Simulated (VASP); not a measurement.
# Tl3BSe3 (P1) in VASP: notebook

The runs below take Tl3BSe3 through single point, with PBE.

All numbers are computed with VASP 6.6.1; they aren't measurements. Logs are shortened: lines on timing, memory, paths and dates and some standing lists are left out, and cuts for length are marked.

## (1) The cell of the first run

The typed cell holds 14 atoms: a = 5.464 Å, b = 10.026 Å, c = 6.867 Å, α = 89.63°, β = 96.90°, γ = 89.61°.

## (2) Single point, PBE

Contents of INCAR:

```
SYSTEM = Tl3BSe3
PREC = Accurate
ENCUT = 520
EDIFF = 1E-7
ISMEAR = 0
SIGMA = 0.1
LREAL = .False.
LASPH = .True.
NELM = 100
ALGO = Normal
ISIF = 2
LWAVE = .False.
LCHARG = .False.
GGA = PE
NBANDS = 73
```

Contents of KPOINTS:

```
regular mesh
0
Gamma
  3 2 2
  0 0 0
```

Contents of POSCAR:

```
Tl3BSe3
1.0
    5.4643680000      0.0186590000      0.0269170000
    0.0339700000     10.0262780000      0.0368960000
   -0.8586000000      0.0217700000      6.8133460000
Se Tl B
6 6 2
Direct
    0.6785986445      0.2472844019      0.4516247017
    0.3111229425      0.7485440536      0.5341745777
    0.2503730038      0.0782328776      0.1568539495
    0.7451776400      0.5693386921      0.8311312435
    0.7525895991      0.9171495816      0.8264932377
    0.2204266177      0.4025317088      0.1600479363
    0.7242596734      0.5790833153      0.3339795520
    0.2486691851      0.0663373423      0.6712653356
    0.2751507503      0.4597862286      0.6672675209
    0.7348777907      0.9437475927      0.3168667470
    0.8183739954      0.2421049286      0.9762811288
    0.2054305724      0.7562483435      0.0245632449
    0.3963214125      0.2453519823      0.2476737142
    0.5888951225      0.7436984315      0.7372339835
```

Potentials or basis: VASP PAW PBE potentials, release 64 (Se, Tl_d, B).

The run is started by

```bash
$ cat potpaw_PBE.64/Se/POTCAR potpaw_PBE.64/Tl_d/POTCAR potpaw_PBE.64/B/POTCAR > POTCAR
$ mpirun -np 1 vasp_std > vasp.out
```

OUTCAR:

```text
SYSTEM = Tl3BSe3
   PREC = Accurate
   ENCUT = 520
   EDIFF = 1E-7
   ISMEAR = 0
   LREAL = .False.
   LASPH = .True.
   NELM = 100
   ISIF = 2
   GGA = PE

 ion  position               nearest neighbor table
   1  0.679  0.247  0.452-  13 1.96  10 3.21   7 3.44  11 3.44   8 3.46
   2  0.311  0.749  0.534-  14 1.93   9 3.05   7 3.26   8 3.36
   3  0.250  0.078  0.157-  13 1.94  11 3.00  10 3.04   8 3.34  12 3.36  10 3.43
   4  0.745  0.569  0.831-  14 2.01   9 2.90  12 3.30   7 3.40   9 3.41  11 3.43
   5  0.753  0.917  0.826-  14 2.03  12 3.11   8 3.19   8 3.38  10 3.39  11 3.43
   6  0.220  0.403  0.160-  13 1.90  11 2.90   7 3.38
   7  0.724  0.579  0.334-   2 3.26   6 3.38   4 3.40   1 3.44  10 3.66   9 3.74   9 3.75  12 3.76
                            12 3.99
   8  0.249  0.066  0.671-   5 3.19   3 3.34   2 3.36   5 3.38   1 3.46  10 3.71  11 3.77   9 3.95
                            12 3.96  11 3.97  10 4.01
   9  0.275  0.460  0.667-   4 2.90   2 3.05   4 3.41   7 3.74   7 3.75  12 3.91   8 3.95  11 4.05
                            11 4.10
  10  0.735  0.944  0.317-   3 3.04   1 3.21   5 3.39   3 3.43   7 3.66   8 3.71  12 3.83  11 3.85
                            12 3.92   8 4.01
  11  0.818  0.242  0.976-   6 2.90   3 3.00  13 3.13   4 3.43   5 3.43   1 3.44   8 3.77  10 3.85
                             8 3.97   9 4.05   9 4.10
  12  0.205  0.756  0.025-  14 3.05   5 3.11   4 3.30   3 3.36   7 3.76  10 3.83   9 3.91  10 3.92
                             8 3.96   7 3.99
  13  0.396  0.245  0.248-   6 1.90   3 1.94   1 1.96  11 3.13
  14  0.589  0.744  0.737-   2 1.93   4 2.01   5 2.03  12 3.05

  LATTYP: Found a triclinic cell.
 ALAT       =     8.2464496168
 B/A-ratio  =     0.8327543362
 C/A-ratio  =     1.2158448665
 COS(alpha) =     0.0063974603
 COS(beta)  =     0.0098472026
 COS(gamma) =     0.7531523574

  Lattice vectors:

 A1 = (  -4.6057680000,  -0.0404290000,  -6.8402630000)
 A2 = (   0.8586000000,  -0.0217700000,  -6.8133460000)
 A3 = (  -0.0339700000, -10.0262780000,  -0.0368960000)

Analysis of symmetry for initial positions (statically):
=====================================================================
 Subroutine PRICEL returns:
 Original cell was already a primitive cell.

 Routine SETGRP: Setting up the symmetry group for a
 triclinic supercell.

 Subroutine GETGRP returns: Found  1 space group operations
 (whereof  1 operations were pure point group operations)
 out of a pool of  2 trial point group operations.

The static configuration has the point symmetry C_1 .

Analysis of symmetry for dynamics (positions and initial velocities):
=====================================================================
 Subroutine PRICEL returns:
 Original cell was already a primitive cell.

 Routine SETGRP: Setting up the symmetry group for a
 triclinic supercell.

 Subroutine GETGRP returns: Found  1 space group operations
 (whereof  1 operations were pure point group operations)
 out of a pool of  2 trial point group operations.

The dynamic configuration has the point symmetry C_1 .

 Subroutine INISYM returns: Found  1 space group operations
 (whereof  1 operations are pure point group operations),
 and found     1 'primitive' translations

----------------------------------------------------------------------------------------

                                     Primitive cell

  volume of cell :     373.5071

  direct lattice vectors                    reciprocal lattice vectors
     5.464368000  0.018659000  0.026917000     0.182892644 -0.000704480  0.023049902
     0.033970000 10.026278000  0.036896000    -0.000338800  0.099740386 -0.000361385
    -0.858600000  0.021770000  6.813346000    -0.000720706 -0.000537336  0.146681660

  length of vectors
     5.464466152 10.026403433  6.867266677     0.184340754  0.099741617  0.146684414

  position of ions in fractional coordinates (direct lattice)
     0.678598644  0.247284402  0.451624702
     0.311122942  0.748544054  0.534174578
     0.250373004  0.078232878  0.156853949
     0.745177640  0.569338692  0.831131244
     0.752589599  0.917149582  0.826493238
     0.220426618  0.402531709  0.160047936
     0.724259673  0.579083315  0.333979552
[... 36 lines left out ...]
     0.060964215 -0.000234827  0.007683301     0.333333333 -0.000000000  0.000000000
    -0.000169400  0.049870193 -0.000180693     0.000000000  0.500000000  0.000000000
    -0.000360353 -0.000268668  0.073340830     0.000000000  0.000000000  0.500000000

  Length of vectors
     0.061446918  0.049870808  0.073342207

  Shift w.r.t. Gamma in fractional coordinates (k-lattice)
     0.000000000  0.000000000  0.000000000

 Subroutine IBZKPT returns following result:
 ===========================================

 Found      8 irreducible k-points:

 Following reciprocal coordinates:
            Coordinates               Weight
  0.000000  0.000000  0.000000      1.000000
  0.333333  0.000000  0.000000      2.000000
[... 23 lines left out ...]
   NELM   =    100;   NELMIN=  2; NELMDL= -5     # of ELM steps
   EDIFF  = 0.1E-06   stopping-criterion for ELM
   LREAL  =      F    real-space projection
   EDIFFG = 0.1E-05   stopping-criterion for IOM
   NSW    =      0    number of steps for IOM
   IBRION =     -1    ionic relax: 0-MD 1-quasi-New 2-CG
   NFREE  =      0    steps in history (QN), initial steepest desc. (CG)
   ISIF   =      2    stress and relaxation
   ISYM   =      2    0-nonsym 1-usesym 2-fastsym
   POTIM  = 0.5000    time-step for ionic-motion
   TEBEG  =    0.0;   TEEND  =   0.0 temperature during run
   PSTRESS=    0.0 pullay stress
   NELECT =     120.0000    total number of electrons
   NUPDOWN=      -1.0000    fix difference up-down
   EMIN   =  10.00;   EMAX   =-10.00  energy-range for DOS
   EFERMI =   0.00;   METHOD = LEGACY
   ISMEAR =     0;   SIGMA  =   0.10  broadening in eV -4-tet -1-fermi 0-gaus
   EFERMI_NEDOS =   21; number of points for ismear=-14 and -15
   IALGO  =     38    algorithm
   IMIX   =      4    mixing-type and parameters
     AMIX     =   0.40;   BMIX     =  1.00
     AMIX_MAG =   1.60;   BMIX_MAG =  1.00
  volume/ion in A,a.u.               =      26.68       180.04
  Fermi-wavevector in a.u.,A,eV,Ry     =   1.121250  2.118854 17.105253  1.257201
  Thomas-Fermi vector in A             =   2.257902
   LORBIT       =      0    0 simple, 1 ext, 2 COOP (PROOUT), +10 PAW based schemes
   GGA     = PE    functional components
   LHFCALC =     F    Hartree Fock is set to
   AEXX    =    0.0000 exact exchange contribution
   IVDW    =     0    specifies the selected vdW correction
   LEPSILON=     F    determine dielectric tensor
   LRPA    =     F    only Hartree local field effects (RPA)
 non-spin polarized calculation
 Gauss-broadening in eV      SIGMA  =   0.10
  energy-cutoff  :      520.00
  volume of cell :      373.51
 maximum number of plane-waves:     10071
 NGX is ok and might be reduce to    42
   NGX = 21   NGY = 37   NGZ = 25

 number of electron     119.9999998 magnetization

 Free energy of the ion-electron system (eV)
  ---------------------------------------------------
  ext. energy  EPLUGINS =         0.00000000
  ---------------------------------------------------
  free energy    TOTEN  =       -51.42740047 eV

  energy without entropy =      -51.42740047  energy(sigma->0) =      -51.42740047

 E-fermi :   4.2206     XC(G=0):  -9.2958

 val. band max:        3.7848838002   @ k =   0.0000   0.0000   0.5000
 cond. band min:       4.6942146451   @ k =   0.0000   0.0000   0.5000
 fundamental gap:      0.9093308449
 Fermi energy:         4.2205583395

 k-point     1 :       0.0000    0.0000    0.0000
  band No.  band energies     occupation
      1      -9.9921      2.00000
      2      -9.7766      2.00000
      3      -8.7421      2.00000
      4      -8.6482      2.00000
      5      -8.4907      2.00000
      6      -8.4427      2.00000
[... 589 lines left out ...]
     71       7.5186      0.00000
     72       7.7945      0.00000
 [bands above 72 left out]

------------------------ aborting loop because EDIFF is reached ----------------------------------------

  FORCE on cell =-STRESS in cart. coord.  units (eV):
  Direction    XX          YY          ZZ          XY          YZ          ZX
  --------------------------------------------------------------------------------------
  -------------------------------------------------------------------------------------
  Total        5.7965462      6.5891371      6.5006506     -0.2046987     -0.2497530      0.6966866
  in kB       24.8645749     28.2644335     27.8848662     -0.8780652     -1.0713279      2.9884720
  external PRESSURE =      27.0046249 kB  Pullay stress =       0.0000000 kB

 VOLUME and BASIS-vectors are now :
 -----------------------------------------------------------------------------
  energy-cutoff  :      520.00
  volume of cell :      373.51
      direct lattice vectors                 reciprocal lattice vectors
     5.464368000  0.018659000  0.026917000     0.182892644 -0.000704480  0.023049902
     0.033970000 10.026278000  0.036896000    -0.000338800  0.099740386 -0.000361385
    -0.858600000  0.021770000  6.813346000    -0.000720706 -0.000537336  0.146681660

 POSITION                                       TOTAL-FORCE (eV/Angst)
 -----------------------------------------------------------------------------------
      3.32875      2.50184      3.10446         0.075950      0.068273     -0.149495
      1.26688      7.52255      3.67551        -0.313459      0.261713     -0.097650
      1.23611      0.79247      1.07833        -0.067766     -0.810714     -0.176335
      3.37766      5.74035      5.70385         0.093162      0.885882      0.077362
      3.43395      9.22763      5.68528        -0.414271     -0.832950     -0.145345
      1.08075      4.04349      1.11125         0.074227      1.359029     -0.135455
      3.69054      5.82684      2.31638        -0.020860     -0.384608     -0.089350
      0.78473      0.68437      4.58270         0.189548      0.023683     -0.122577
      0.94623      4.62961      4.57069        -0.364302     -0.561860     -0.141361
      3.77564      9.48289      2.21352         0.018948      0.099066      0.144595
      3.64189      2.46393      6.68270        -0.442913      0.024628     -0.142712
      1.12715      7.58672      0.20079        -0.118738     -0.101944     -0.139360
      1.96133      2.47275      1.70721         0.279328     -0.239891      0.702782
      2.61021      7.48357      5.06632         1.011145      0.209694      0.414900
 -----------------------------------------------------------------------------------
    total drift:                               -0.000558      0.000964     -0.000418

  FREE ENERGIE OF THE ION-ELECTRON SYSTEM (eV)
  ---------------------------------------------------
  free  energy   TOTEN  =       -51.4274004731 eV

  energy  without entropy=      -51.4274004731  energy(sigma->0) =      -51.42740047
```

Run time: 7.4 min. Hardware: 1 thread of Intel Xeon Platinum 8488C (Sapphire Rapids), shared host; peak memory 0.53 GiB.

Results:

```
Free energy            : -51.4274 eV
Pressure               : 2.7 GPa
Largest force          : 1.368 eV/Å
Band gap on the k mesh : 0.91 eV
```

Forces in eV/Å, atoms in the order of the input:
```
Se   0.076  0.068 -0.149
Se  -0.313  0.262 -0.098
Se  -0.068 -0.811 -0.176
Se   0.093  0.886  0.077
Se  -0.414 -0.833 -0.145
Se   0.074  1.359 -0.135
Tl  -0.021 -0.385 -0.089
Tl   0.190  0.024 -0.123
Tl  -0.364 -0.562 -0.141
Tl   0.019  0.099  0.145
Tl  -0.443  0.025 -0.143
Tl  -0.119 -0.102 -0.139
B    0.279 -0.240  0.703
B    1.011  0.210  0.415
```

Stress tensor (GPa, compression positive):
```
 2.49 -0.09  0.30
-0.09  2.83 -0.11
 0.30 -0.11  2.79
```

Levels at points of the mesh, in eV from the valence-band top:
```
           k point  band 58  band 59  band 60  band 61  band 62  band 63
(0.00, 0.00, 0.00)    -0.97    -0.76    -0.23     1.19     1.53     2.16
(0.00, 0.50, 0.00)    -0.93    -0.77    -0.73     1.57     1.89     2.26
(0.00, 0.00, 0.50)    -0.63    -0.28     0.00     0.91     1.27     1.41
(0.00, 0.50, 0.50)    -0.79    -0.12    -0.05     1.29     1.42     1.59
```

Caveat: the k points lie up to 0.46 Å⁻¹ apart; spin-orbit coupling is left out, which moves the levels of the heavy elements; an odd mesh through Γ misses points on the zone boundary, where band edges can lie; forces of over 1 eV/Å act on the atoms, so gaps and moduli don't describe the material at rest.

## (3) Single point, PBE

Contents of INCAR:

```
  PREC = Accurate
  ENCUT = 520
  EDIFF = 1E-7
  ISMEAR = 0
  SIGMA = 0.1
  LREAL = False
  LASPH = True
  NELM = 100
  ALGO = Normal
  ISIF = 2
  LWAVE = False
  LCHARG = False
  GGA = PE
  NBANDS = 73
```

Contents of KPOINTS:

```
regular mesh
0
Gamma
  3 2 2
```

Contents of POSCAR:

```
Tl3BSe3
1.0
    5.4643680000      0.0186590000      0.0269170000
    0.0339700000     10.0262780000      0.0368960000
   -0.8586000000      0.0217700000      6.8133460000
Se Tl B
6 6 2
Direct
    0.6755947024      0.2452287718      0.4497583209
    0.3080057447      0.7489239683      0.5333492693
    0.2556794028      0.0723645548      0.1553116361
    0.7493928788      0.5704225635      0.8311841613
    0.7508856176      0.9143961323      0.8262012310
    0.2202791030      0.4029987020      0.1553877797
    0.7233355796      0.5782554468      0.3356186026
    0.2484649577      0.0662489409      0.6703534134
    0.2737414366      0.4600309033      0.6679620265
    0.7326847128      0.9443952834      0.3164989591
    0.8165877477      0.2437926039      0.9758322762
    0.2101302027      0.7562078003      0.0270348640
    0.3935087228      0.2366790282      0.2529530155
    0.6071516098      0.7474712520      0.7359939743
```

Potentials or basis: VASP PAW PBE potentials, release 64 (Se, Tl_d, B).

The run is started by

```bash
$ cat potpaw_PBE.64/Se/POTCAR potpaw_PBE.64/Tl_d/POTCAR potpaw_PBE.64/B/POTCAR > POTCAR
$ mpirun -np 1 vasp_std > vasp.out
```

It took 6.3 min on 1 thread of Intel Xeon Platinum 8488C (Sapphire Rapids), shared host; peak memory 0.53 GiB.

Results (log left out):

* Free energy: -51.4961 eV
* Pressure: 2.6 GPa
* Largest force: 1.118 eV/Å
* Band gap on the k mesh: 0.95 eV

Forces in eV/Å, atoms in the order of the input:
```
Se   0.296  0.045  0.163
Se   0.374  0.250  0.464
Se  -0.402 -0.819 -0.310
Se   0.116  0.839  0.011
Se   0.053  0.080  0.097
Se   0.497  0.222  0.268
Tl  -0.012 -0.362 -0.101
Tl   0.167 -0.012 -0.116
Tl  -0.296 -0.451 -0.131
Tl   0.131 -0.024  0.192
Tl  -0.371  0.012 -0.100
Tl  -0.097 -0.191 -0.162
B   -0.179  1.102  0.066
B   -0.276 -0.693 -0.342
```

Stress tensor (GPa, compression positive):
```
2.29 0.58 0.11
0.58 2.87 0.36
0.11 0.36 2.71
```

Levels at points of the mesh, in eV from the valence-band top:
| k point | band 56 | band 57 | band 58 | band 59 | band 60 | band 61 | band 62 | band 63 | band 64 | band 65 |
| --- | --- | --- | --- | --- | --- | --- | --- | --- | --- | --- |
| (0.00, 0.00, 0.00) | -1.27 | -1.11 | -0.98 | -0.78 | -0.20 | 1.29 | 1.56 | 2.12 | 2.50 | 2.93 |
| (0.00, 0.50, 0.00) | -1.21 | -0.98 | -0.97 | -0.78 | -0.70 | 1.68 | 1.93 | 2.27 | 2.44 | 2.44 |
| (0.00, 0.00, 0.50) | -0.90 | -0.84 | -0.67 | -0.24 | 0.00 | 0.95 | 1.30 | 1.40 | 1.88 | 2.25 |
| (0.00, 0.50, 0.50) | -1.24 | -0.87 | -0.81 | -0.16 | -0.02 | 1.29 | 1.48 | 1.61 | 1.68 | 1.82 |

Caveat: the k points lie up to 0.46 Å⁻¹ apart; spin-orbit coupling is left out, which moves the levels of the heavy elements; an odd mesh through Γ misses points on the zone boundary, where band edges can lie; forces of over 1 eV/Å act on the atoms, so gaps and moduli don't describe the material at rest.

## (4) Single point, PBE

INCAR is that of step 3.

KPOINTS is that of step 3.

Contents of POSCAR:

```
Tl3BSe3
1.0
    5.4643680000      0.0186590000      0.0269170000
    0.0339700000     10.0262780000      0.0368960000
   -0.8586000000      0.0217700000      6.8133460000
Se Tl B
6 6 2
Direct
    0.6712802273      0.2415979292      0.4476150416
    0.3056804138      0.7495001890      0.5333051398
    0.2592304570      0.0660978194      0.1538771917
    0.7528191687      0.5728385547      0.8295612633
    0.7497460063      0.9117271495      0.8261197952
    0.2194172925      0.4035970611      0.1505998415
    0.7216405608      0.5772769767      0.3371822581
    0.2489440951      0.0657199775      0.6690026262
    0.2728928104      0.4597416912      0.6683090679
    0.7309170142      0.9450260524      0.3159807568
    0.8139365012      0.2450789287      0.9748869115
    0.2146205888      0.7556338801      0.0289410210
    0.3919550749      0.2383096584      0.2551504169
    0.6209901229      0.7467667926      0.7283638760
```

The run is started by

```bash
$ cat potpaw_PBE.64/Se/POTCAR potpaw_PBE.64/Tl_d/POTCAR potpaw_PBE.64/B/POTCAR > POTCAR
$ mpirun -np 1 vasp_std > vasp.out
```

It took 7 min on 1 thread of Intel Xeon Platinum 8488C (Sapphire Rapids), shared host; peak memory 0.54 GiB.

It converged, with:

```yaml
Free_energy: -51.4705 eV
Pressure: 2.7 GPa
Largest_force: 1.333 eV/Å
Band_gap_on_the_k_mesh: 0.99 eV
```

Forces on the atoms (eV/Å):
```
Se   0.618  0.212  0.521
Se   0.644  0.160  0.530
Se  -0.340  0.237 -0.093
Se   0.236  0.398  0.021
Se   0.301  0.547  0.184
Se   0.535  0.037  0.380
Tl  -0.005 -0.321 -0.118
Tl   0.131 -0.059 -0.079
Tl  -0.243 -0.375 -0.128
Tl   0.240 -0.114  0.203
Tl  -0.316 -0.094 -0.088
Tl  -0.078 -0.179 -0.187
B   -0.716  0.277 -0.660
B   -1.006 -0.727 -0.485
```

Stress tensor (GPa, compression positive):
```
2.30 0.52 0.18
0.52 2.79 0.33
0.18 0.33 2.92
```

Levels at points of the mesh, in eV from the valence-band top:
```csv
k point,band 56,band 57,band 58,band 59,band 60,band 61,band 62,band 63,band 64,band 65
"(0.00, 0.00, 0.00)",-1.25,-1.12,-0.97,-0.77,-0.19,1.36,1.58,2.08,2.50,2.93
"(0.00, 0.50, 0.00)",-1.21,-0.99,-0.97,-0.75,-0.72,1.80,1.94,2.28,2.42,2.48
"(0.00, 0.00, 0.50)",-0.88,-0.85,-0.67,-0.24,0.00,0.99,1.31,1.40,1.86,2.25
"(0.00, 0.50, 0.50)",-1.19,-0.90,-0.76,-0.15,-0.03,1.26,1.54,1.63,1.70,1.80
```

Caveat: the k points lie up to 0.46 Å⁻¹ apart; spin-orbit coupling is left out, which moves the levels of the heavy elements; an odd mesh through Γ misses points on the zone boundary, where band edges can lie; forces of over 1 eV/Å act on the atoms, so gaps and moduli don't describe the material at rest.

## (5) Summary

| cell | gap on the mesh (eV) | pressure (GPa) | largest force (eV/Å) |
| --- | --- | --- | --- |
| as given, atomic positions A | 0.91 | 2.7 | 1.37 |
| as given, atomic positions B | 0.95 | 2.6 | 1.12 |
| as given, atomic positions C | 0.99 | 2.7 | 1.33 |

Alike in all rows: task single point; level PBE; potentials or basis VASP PAW PBE potentials, release 64 (Se, Tl_d, B); no spin polarisation; k mesh 3 × 2 × 2; cutoff (eV) 520; smearing gaussian 0.1 eV.

Caveats: all runs use coarse meshes; spin-orbit coupling is left out, which moves the levels of the heavy elements; an odd mesh through Γ misses points on the zone boundary, where band edges can lie; forces of over 1 eV/Å act on the atoms, so gaps and moduli don't describe the material at rest.

Total energies depend on the potentials used, so only differences within one code and one set of settings carry meaning.
